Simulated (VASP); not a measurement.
Write the native input for VASP 6.6.1 that does the following.

| Property | Result |
| --- | --- |
| Task | single point |
| Functional | PBE |
| Dispersion | D3(BJ) |
| Potentials or basis | VASP PAW PBE potentials, release 64 (Ge_d, Sn_d) |
| Cutoff | 520 eV |
| k mesh | 12 × 12 × 1 |
| Occupations | gaussian, width 0.1 eV |
| Spin | no spin polarisation |
| Dipole correction | yes |
| Further INCAR settings | ALGO = Fast; EDIFF = 1e-06; NBANDS = 21 |

The structure of SnGe lies in POSCAR:

```
SnGe
1.0
    4.3953757519      0.0000000000      0.0000000000
   -2.1976878759      3.8065070603      0.0000000000
    0.0000000000      0.0000000000     28.0000000000
Ge Sn
1 1
Direct
    0.3333333333      0.6666666667      0.5092500000
    0.6666666667      0.3333333333      0.4907500000
```

The cell was built by a generator and needn't be a form met in nature.

These files were run (other wordings do the same):

INCAR

```
SYSTEM = SnGe
  PREC = Accurate
  ENCUT = 520
  EDIFF = 1E-6
  ISMEAR = 0
  SIGMA = 0.1
  LREAL = .FALSE.
  LASPH = .TRUE.
  NELM = 100
  ALGO = Fast
  ISIF = 2
  LWAVE = .FALSE.
  LCHARG = .FALSE.
  LDIPOL = .TRUE.
  IDIPOL = 3
  DIPOL = 0.5 0.5 0.500
  GGA = PE
  IVDW = 12
  NBANDS = 21
```

KPOINTS

```
regular mesh
0
G
  12 12 1
  0 0 0
```

Potentials or basis: VASP PAW PBE potentials, release 64 (Ge_d, Sn_d).

The run is started by

```sh
$ cat potpaw_PBE.64/Ge_d/POTCAR potpaw_PBE.64/Sn_d/POTCAR > POTCAR
$ mpirun -np 1 vasp_std > vasp.out
```

It gave:

* Band gap on the k mesh: none (metal or under the smearing width)

Run time: 3.3 min on 1 thread of AMD EPYC 9R45 96-Core Processor (Zen 5), with other jobs on the host, peak memory 0.68 GiB.
